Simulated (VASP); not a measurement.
Highest phonon frequency on the path of BN (zinc blende) against the volume, from finite displacements in a 3×3×3 supercell. Level of theory: PBE GGA, VASP's PBE PAW potentials (set 64) (plane waves; VASP). The long-range dipole term is left out, so there is no LO-TO splitting near Γ. The supercell is small, so branches between its commensurate points are interpolated roughly. Fit ln ω as a straight line in ln V.

```json
[
 {"V (Å³/atom)": "5.956", "ln(ω/cm⁻¹)": "7.0990"},
 {"V (Å³/atom)": "6.076", "ln(ω/cm⁻¹)": "7.0811"},
 {"V (Å³/atom)": "6.195", "ln(ω/cm⁻¹)": "7.0635"},
 {"V (Å³/atom)": "6.314", "ln(ω/cm⁻¹)": "7.0461"}
]
```

Problem. Fit the rows as the text says and predict the value at 5.837.

Solution. The slope is -0.91, a Grüneisen parameter of 0.91 for this mode. The line misses the rows by up to 0.0001 and gives 7.1174 at 5.837. The run gave 7.1172, -0.0002 from the line.

Runs of the series that failed, ran out of time, didn't relax or are held back are left out.

The compound is BN in the zinc blende structure.
